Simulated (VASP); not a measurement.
# TlCuS3 (Pm-3m) in VASP: notebook

One crystal, TlCuS3, is run at these levels: PBE; tasks: single point, relaxation of cell and atoms.

Everything below comes from runs of VASP 6.6.1. Logs are shortened: lines on timing, memory, paths and dates and some standing lists are left out, and cuts for length are marked.

### Step 1. The crystal as given

It takes space group Pm-3m (No. 221, cubic). The conventional cell has a = 4.697 Å, b = 4.697 Å, c = 4.697 Å, α = 90.00°, β = 90.00°, γ = 90.00°. Around Tl (site symmetry m-3m) lie 12 S at 3.32 Å. Cu (site symmetry m-3m) has 6 S at 2.35 Å as nearest neighbours. S (site symmetry 4/mmm) is surrounded by 2 Cu at 2.35 Å.

The cell was built by a generator and needn't be a form met in nature.

### Step 2. Single point, PBE

INCAR reads:

```
SYSTEM = TlCuS3
PREC = Accurate
ENCUT = 520
EDIFF = 1E-6
ISMEAR = 0
SIGMA = 0.1
LREAL = .FALSE.
LASPH = .TRUE.
NELM = 60
ALGO = Fast
ISIF = 2
LWAVE = .FALSE.
LCHARG = .FALSE.
GGA = PE
NBANDS = 29
```

KPOINTS reads:

```
regular mesh
0
G
  8 8 8
  0 0 0
```

POSCAR reads:

```
TlCuS3
1.0
    4.6970315041      0.0000000000      0.0000000000
    0.0000000000      4.6970315041      0.0000000000
    0.0000000000      0.0000000000      4.6970315041
Tl Cu S
1 1 3
Direct
    0.5000000000      0.5000000000      0.5000000000
    0.0000000000      0.0000000000      0.0000000000
    0.5000000000      0.0000000000      0.0000000000
    0.0000000000      0.5000000000      0.0000000000
    0.0000000000      0.0000000000      0.5000000000
```

Potentials or basis: VASP PAW PBE potentials, release 64 (Tl_d, Cu, S).

Run with:

```
$ cat potpaw_PBE.64/Tl_d/POTCAR potpaw_PBE.64/Cu/POTCAR potpaw_PBE.64/S/POTCAR > POTCAR
$ mpirun -np 1 vasp_std > vasp.out
```

OUTCAR:

```text
SYSTEM = TlCuS3
   PREC = Accurate
   ENCUT = 520
   EDIFF = 1E-6
   ISMEAR = 0
   LREAL = .FALSE.
   LASPH = .TRUE.
   NELM = 60
   ISIF = 2
   GGA = PE

 ion  position               nearest neighbor table
   1  0.500  0.500  0.500-   3 3.32   4 3.32   5 3.32   3 3.32   4 3.32   3 3.32   5 3.32   3 3.32
                             4 3.32   5 3.32   4 3.32   5 3.32
   2  0.000  0.000  0.000-   3 2.35   4 2.35   5 2.35   5 2.35   4 2.35   3 2.35
   3  0.500  0.000  0.000-   2 2.35   2 2.35   1 3.32   1 3.32   1 3.32   1 3.32
   4  0.000  0.500  0.000-   2 2.35   2 2.35   1 3.32   1 3.32   1 3.32   1 3.32
   5  0.000  0.000  0.500-   2 2.35   2 2.35   1 3.32   1 3.32   1 3.32   1 3.32

  LATTYP: Found a simple cubic cell.
 ALAT       =     4.6970315041

  Lattice vectors:

 A1 = (   4.6970315041,   0.0000000000,   0.0000000000)
 A2 = (   0.0000000000,   4.6970315041,   0.0000000000)
 A3 = (   0.0000000000,   0.0000000000,   4.6970315041)

Analysis of symmetry for initial positions (statically):
=====================================================================
 Subroutine PRICEL returns:
 Original cell was already a primitive cell.

 Routine SETGRP: Setting up the symmetry group for a
 simple cubic supercell.

 Subroutine GETGRP returns: Found 48 space group operations
 (whereof 48 operations were pure point group operations)
 out of a pool of 48 trial point group operations.

The static configuration has the point symmetry O_h .

Analysis of symmetry for dynamics (positions and initial velocities):
=====================================================================
 Subroutine PRICEL returns:
 Original cell was already a primitive cell.

 Routine SETGRP: Setting up the symmetry group for a
 simple cubic supercell.

 Subroutine GETGRP returns: Found 48 space group operations
 (whereof 48 operations were pure point group operations)
 out of a pool of 48 trial point group operations.

The dynamic configuration has the point symmetry O_h .

 Subroutine INISYM returns: Found 48 space group operations
 (whereof 48 operations are pure point group operations),
 and found     1 'primitive' translations

----------------------------------------------------------------------------------------

                                     Primitive cell

  volume of cell :     103.6264

  direct lattice vectors                    reciprocal lattice vectors
     4.697031504  0.000000000  0.000000000     0.212900424  0.000000000  0.000000000
     0.000000000  4.697031504  0.000000000     0.000000000  0.212900424  0.000000000
     0.000000000  0.000000000  4.697031504     0.000000000  0.000000000  0.212900424

  length of vectors
     4.697031504  4.697031504  4.697031504     0.212900424  0.212900424  0.212900424

  position of ions in fractional coordinates (direct lattice)
     0.500000000  0.500000000  0.500000000
     0.000000000  0.000000000  0.000000000
     0.500000000  0.000000000  0.000000000
     0.000000000  0.500000000  0.000000000
     0.000000000  0.000000000  0.500000000

  ion indices of the primitive-cell ions
   primitive index   ion index
                 1           1
                 2           2
                 3           3
                 4           4
                 5           5

----------------------------------------------------------------------------------------

 KPOINTS: regular mesh

Automatic generation of k-mesh.
 Grid dimensions read from file:
 generate k-points for:    8    8    8

 Generating k-lattice:

  Cartesian coordinates                     Fractional coordinates (reciprocal lattice)
     0.026612553  0.000000000  0.000000000     0.125000000  0.000000000  0.000000000
     0.000000000  0.026612553  0.000000000     0.000000000  0.125000000  0.000000000
     0.000000000  0.000000000  0.026612553     0.000000000  0.000000000  0.125000000

  Length of vectors
     0.026612553  0.026612553  0.026612553

  Shift w.r.t. Gamma in fractional coordinates (k-lattice)
     0.000000000  0.000000000  0.000000000

 Subroutine IBZKPT returns following result:
 ===========================================

 Found     35 irreducible k-points:

 Following reciprocal coordinates:
            Coordinates               Weight
  0.000000  0.000000  0.000000      1.000000
  0.125000  0.000000  0.000000      6.000000
  0.250000  0.000000  0.000000      6.000000
  0.375000  0.000000  0.000000      6.000000
  0.500000  0.000000  0.000000      3.000000
  0.125000  0.125000  0.000000     12.000000
[... 16 lines left out ...]
  0.375000  0.375000  0.125000     24.000000
  0.500000  0.375000  0.125000     24.000000
 [... further k-points ...]
   k-points           NKPTS =     35   k-points in BZ     NKDIM =     35   number of bands    NBANDS=     29
   number of dos      NEDOS =    301   number of ions     NIONS =      5
   total plane-waves  NPLWV =  46656
   dimension x,y,z NGX =    36 NGY =   36 NGZ =   36
   dimension x,y,z NGXF=    72 NGYF=   72 NGZF=   72
   ions per type =               1   1   3
   NGX,Y,Z   is equivalent  to a cutoff of  12.74, 12.74, 12.74 a.u.
   NGXF,Y,Z  is equivalent  to a cutoff of  25.48, 25.48, 25.48 a.u.
 SYSTEM =  TlCuS3
   PREC   = accura    normal or accurate (medium, high low for compatibility)
   ISTART =      0    job   : 0-new  1-cont  2-samecut
   ICHARG =      2    charge: 1-file 2-atom 10-const
   ISPIN  =      1    spin polarized calculation?
   LNONCOLLINEAR =      F non collinear calculations
   LSORBIT =      F    spin-orbit coupling
   LASPH  =      T    aspherical Exc in radial PAW
   ENCUT  =  520.0 eV  38.22 Ry    6.18 a.u.   8.73  8.73  8.73*2*pi/ulx,y,z
   NELM   =     60;   NELMIN=  2; NELMDL= -5     # of ELM steps
   EDIFF  = 0.1E-05   stopping-criterion for ELM
   LREAL  =      F    real-space projection
   EDIFFG = 0.1E-04   stopping-criterion for IOM
   NSW    =      0    number of steps for IOM
   IBRION =     -1    ionic relax: 0-MD 1-quasi-New 2-CG
   NFREE  =      0    steps in history (QN), initial steepest desc. (CG)
   ISIF   =      2    stress and relaxation
   ISYM   =      2    0-nonsym 1-usesym 2-fastsym
   POTIM  = 0.5000    time-step for ionic-motion
   TEBEG  =    0.0;   TEEND  =   0.0 temperature during run
   PSTRESS=    0.0 pullay stress
   NELECT =      42.0000    total number of electrons
   NUPDOWN=      -1.0000    fix difference up-down
   EMIN   =  10.00;   EMAX   =-10.00  energy-range for DOS
   EFERMI =   0.00;   METHOD = LEGACY
   ISMEAR =     0;   SIGMA  =   0.10  broadening in eV -4-tet -1-fermi 0-gaus
   EFERMI_NEDOS =   21; number of points for ismear=-14 and -15
   IALGO  =     68    algorithm
   IMIX   =      4    mixing-type and parameters
     AMIX     =   0.40;   BMIX     =  1.00
     AMIX_MAG =   1.60;   BMIX_MAG =  1.00
  volume/ion in A,a.u.               =      20.73       139.86
  Fermi-wavevector in a.u.,A,eV,Ry     =   1.211531  2.289461 19.970725  1.467807
  Thomas-Fermi vector in A             =   2.347043
   LORBIT       =      0    0 simple, 1 ext, 2 COOP (PROOUT), +10 PAW based schemes
   GGA     = PE    functional components
   LHFCALC =     F    Hartree Fock is set to
   AEXX    =    0.0000 exact exchange contribution
   IVDW    =     0    specifies the selected vdW correction
   LEPSILON=     F    determine dielectric tensor
   LRPA    =     F    only Hartree local field effects (RPA)
 non-spin polarized calculation
 RMM-DIIS sequential band-by-band and
 Gauss-broadening in eV      SIGMA  =   0.10
  energy-cutoff  :      520.00
  volume of cell :      103.63
 maximum number of plane-waves:      2829
 NGX is ok and might be reduce to    36
   NGX = 17   NGY = 17   NGZ = 17

 number of electron      42.0000014 magnetization

 Free energy of the ion-electron system (eV)
  ---------------------------------------------------
  ext. energy  EPLUGINS =         0.00000000
  ---------------------------------------------------
  free energy    TOTEN  =       -16.58222143 eV

  energy without entropy =      -16.52893822  energy(sigma->0) =      -16.55557982

 E-fermi :   4.3178     XC(G=0): -10.0963

 val. band max:        4.3143376856   @ k =   0.2500   0.1250   0.1250
 cond. band min:       4.3242635756   @ k =   0.3750   0.1250   0.1250
 fundamental gap:      0.0099258901
 Fermi energy:         4.3178273140

 k-point     1 :       0.0000    0.0000    0.0000
  band No.  band energies     occupation
      1      -9.0529      2.00000
      2      -6.9450      2.00000
      3      -6.9450      2.00000
      4      -5.4083      2.00000
      5      -5.4083      2.00000
      6      -5.4083      2.00000
[... 21 lines left out ...]
     28      11.4284      0.00000
     29      11.4489      0.00000

 k-point     2 :       0.1250    0.0000    0.0000
  band No.  band energies     occupation
      1      -8.9890      2.00000
      2      -7.0094      2.00000
      3      -6.9299      2.00000
      4      -5.4137      2.00000
      5      -5.4137      2.00000
      6      -5.4080      2.00000
[... 21 lines left out ...]
     28      11.5053      0.00000
     29      12.0506      0.00000

 k-point     3 :       0.2500    0.0000    0.0000
  band No.  band energies     occupation
      1      -8.8090      2.00000
      2      -7.1974      2.00000
      3      -6.8920      2.00000
      4      -5.4264      2.00000
      5      -5.4264      2.00000
      6      -5.4073      2.00000
[... 21 lines left out ...]
     28      12.2116      0.00000
     29      12.2547      0.00000

 k-point     4 :       0.3750    0.0000    0.0000
  band No.  band energies     occupation
      1      -8.5606      2.00000
      2      -7.4624      2.00000
      3      -6.8517      2.00000
      4      -5.4389      2.00000
      5      -5.4389      2.00000
      6      -5.4344      2.00000
[... 21 lines left out ...]
     28      12.4257      0.00000
     29      13.2637      0.00000

 k-point     5 :       0.5000    0.0000    0.0000
  band No.  band energies     occupation
      1      -8.4074      2.00000
      2      -7.6251      2.00000
      3      -6.8343      2.00000
      4      -5.4536      2.00000
      5      -5.4441      2.00000
      6      -5.4441      2.00000
[... 21 lines left out ...]
     28      12.5452      0.00000
     29      13.1488      0.00000
[... 510 lines left out ...]
     28      12.8867      0.00000
     29      13.7113      0.00000

 k-point    22 :       0.5000    0.2500    0.1250
  band No.  band energies     occupation
      1      -8.1400      2.00000
      2      -7.5390      2.00000
      3      -7.0970      2.00000
      4      -5.4329      2.00000
      5      -5.4210      2.00000
      6      -5.4194      2.00000
[... 21 lines left out ...]
     28      12.4961      0.00000
     29      13.8297      0.00000

 k-point    23 :       0.3750    0.3750    0.1250
  band No.  band energies     occupation
      1      -8.0651      2.00000
      2      -7.3991      2.00000
      3      -7.2730      2.00000
      4      -5.4315      2.00000
      5      -5.4214      2.00000
      6      -5.4127      2.00000
[... 21 lines left out ...]
     28      12.8612      0.00000
     29      13.1050      0.00000

 k-point    24 :       0.5000    0.3750    0.1250
  band No.  band energies     occupation
      1      -7.9166      2.00000
      2      -7.4914      2.00000
      3      -7.3070      2.00000
      4      -5.4289      2.00000
      5      -5.4164      2.00000
      6      -5.4164      2.00000
[... 21 lines left out ...]
     28      12.0240      0.00000
     29      13.2746      0.00000

 [... further k-points ...]

------------------------ aborting loop because EDIFF is reached ----------------------------------------

  FORCE on cell =-STRESS in cart. coord.  units (eV):
  Direction    XX          YY          ZZ          XY          YZ          ZX
  --------------------------------------------------------------------------------------
  -------------------------------------------------------------------------------------
  Total        0.0131213      0.0131213      0.0131213     -0.0000000      0.0000000     -0.0000000
  in kB        0.2028701      0.2028701      0.2028701     -0.0000000      0.0000000     -0.0000000
  external PRESSURE =       0.2028701 kB  Pullay stress =       0.0000000 kB

 VOLUME and BASIS-vectors are now :
 -----------------------------------------------------------------------------
  energy-cutoff  :      520.00
  volume of cell :      103.63
      direct lattice vectors                 reciprocal lattice vectors
     4.697031504  0.000000000  0.000000000     0.212900424  0.000000000  0.000000000
     0.000000000  4.697031504  0.000000000     0.000000000  0.212900424  0.000000000
     0.000000000  0.000000000  4.697031504     0.000000000  0.000000000  0.212900424

 POSITION                                       TOTAL-FORCE (eV/Angst)
 -----------------------------------------------------------------------------------
      2.34852      2.34852      2.34852         0.000000      0.000000      0.000000
      0.00000      0.00000      0.00000         0.000000      0.000000      0.000000
      2.34852      0.00000      0.00000         0.000000      0.000000      0.000000
      0.00000      2.34852      0.00000         0.000000      0.000000      0.000000
      0.00000      0.00000      2.34852         0.000000      0.000000      0.000000
 -----------------------------------------------------------------------------------
    total drift:                                0.000000      0.000000      0.000000

  FREE ENERGIE OF THE ION-ELECTRON SYSTEM (eV)
  ---------------------------------------------------
  free  energy   TOTEN  =       -16.5822214250 eV

  energy  without entropy=      -16.5289382198  energy(sigma->0) =      -16.55557982
```

Run time: 3.3 min. Hardware: 1 thread of AMD EPYC 7R13 (Zen 3), shared host; peak memory 0.23 GiB.

What came out:

```yaml
Free_energy: -16.5822 eV
Pressure: 0.0 GPa
Band_gap_on_the_k_mesh: none (metal or under the smearing width)
```

Caveat: the run has no spin polarisation.

### Step 3. Relaxation of cell and atoms, PBE

This run uses another cell than the first one, of 21.09 Å³/atom, 1.018 times its volume.

INCAR reads:

```
PREC     = Accurate       # precision mode
ENCUT    = 600            # plane-wave cutoff, eV
EDIFF    = 1E-7           # SCF threshold, eV
ISMEAR   = 0              # smearing method
SIGMA    = 0.1            # smearing width, eV
LREAL    = False          # projectors in reciprocal space
LASPH    = True           # aspherical terms in the spheres
NELM     = 80             # most SCF steps
ALGO     = Normal         # electronic algorithm
ISIF     = 3              # what is computed and relaxed
LWAVE    = False          # write WAVECAR
LCHARG   = False          # write CHGCAR
GGA      = PE             # functional
IBRION   = 2              # ionic algorithm
NSW      = 100            # ionic steps
EDIFFG   = -0.01          # ionic threshold
```

KPOINTS reads:

```
regular mesh
0
Gamma
  8 8 8
```

Changes to POSCAR since step 2:

```diff
@@ -2,5 +2,5 @@
 1.0
-    4.6970315041      0.0000000000      0.0000000000
-    0.0000000000      4.6970315041      0.0000000000
-    0.0000000000      0.0000000000      4.6970315041
+    4.7246660900      0.0000000000      0.0000000000
+    0.0000000000      4.7246660900      0.0000000000
+    0.0000000000      0.0000000000      4.7246660900
 Tl Cu S
```

Potentials or basis: VASP PAW PBE potentials, release 64 (Tl_d, Cu, S).

Run with:

```
$ cat potpaw_PBE.64/Tl_d/POTCAR potpaw_PBE.64/Cu/POTCAR potpaw_PBE.64/S/POTCAR > POTCAR
$ mpirun -np 1 vasp_std > vasp.out
```

Wall time 4.3 min (1 thread of AMD EPYC 7R13 (Zen 3), shared host); peak memory 0.27 GiB.

The run converged. Its results:

| Quantity | Value |
| --- | --- |
| Free energy | -16.5826 eV |
| Relaxed volume | 20.77 Å³/atom |
| Relaxed cell | a = 4.700 Å, b = 4.700 Å, c = 4.700 Å, α = 90.00°, β = 90.00°, γ = 90.00° |
| Space group after relaxing (to 0.05 Å) | Pm-3m (No. 221) |
| Energy gained by relaxing | 0.8 meV/atom |
| Ionic steps | 2 |
| Pressure after relaxing | 0.0 GPa |
| Band gap on the k mesh | none (metal or under the smearing width) |

The path:
| step | energy change (eV) | largest force (eV/Å) | pressure (GPa) | volume (Å³) |
| --- | --- | --- | --- | --- |
| 1 | 0.0000 | 0.0000 | -0.81 | 105.47 |
| 2 | -0.0041 | 0.0000 | -0.02 | 103.84 |

Final structure:
```xyz
5
Lattice="4.7003 0.0000 0.0000 0.0000 4.7003 0.0000 0.0000 0.0000 4.7003" Properties=species:S:1:pos:R:3 pbc="T T T"
Tl    2.3502    2.3502    2.3502
Cu    0.0000    0.0000    0.0000
S     2.3502    0.0000    0.0000
S     0.0000    2.3502    0.0000
S     0.0000    0.0000    2.3502
```

Levels at points of the mesh, in eV from the Fermi level:
| k point | band 19 | band 20 | band 21 | band 22 | band 23 | band 24 |
| --- | --- | --- | --- | --- | --- | --- |
| (0.00, 0.00, 0.00) | -0.67 | -0.67 | -0.22 | -0.22 | -0.22 | 3.08 |
| (0.50, 0.00, 0.00) | -1.02 | -1.02 | -0.16 | -0.16 | 0.28 | 3.30 |
| (0.50, 0.50, 0.00) | -0.67 | -0.67 | -0.16 | 0.75 | 1.83 | 3.82 |
| (0.50, 0.50, 0.50) | 0.72 | 0.72 | 0.72 | 1.87 | 1.87 | 6.62 |

Caveat: the run has no spin polarisation. With open d or f shells a metallic result of PBE can be an artefact of self-interaction; +U or a hybrid may open a gap.
